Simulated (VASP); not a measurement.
Ag2O (cuprite) relaxed at rising pressure, in one space group throughout; other phases were not tried. The pressures are those reached. Calculation: PBEsol GGA, VASP's PBE PAW potentials (set 64) (plane waves; VASP 6.6.1).

```
P (GPa)  V (Å³/atom)  k-mesh
-------  -----------  ------
0.07          17.314   7×7×7
4.99          16.489   5×5×5
9.96          15.849   5×5×5
20.00         14.879   5×5×5
29.95         14.168   5×5×5
```

A change of mesh leaves a small step in the series.

Task: Fit an equation of state and predict the volume at 44.84 GPa.

Result: Least squares on the third-order Birch-Murnaghan form, P = (3B0/2)(y⁷ − y⁵)[1 + (3/4)(B′ − 4)(y² − 1)] with y = (V0/V)^(1/3), gives V0 = 17.326 Å³/atom, B0 = 89 GPa and B′ = 5.1, and so 13.367 Å³/atom. The run gave 13.363 Å³/atom, -0.0 % from the fit.

Pressures at which the relaxation failed are left out.

The compound is Ag2O in the cuprite structure.
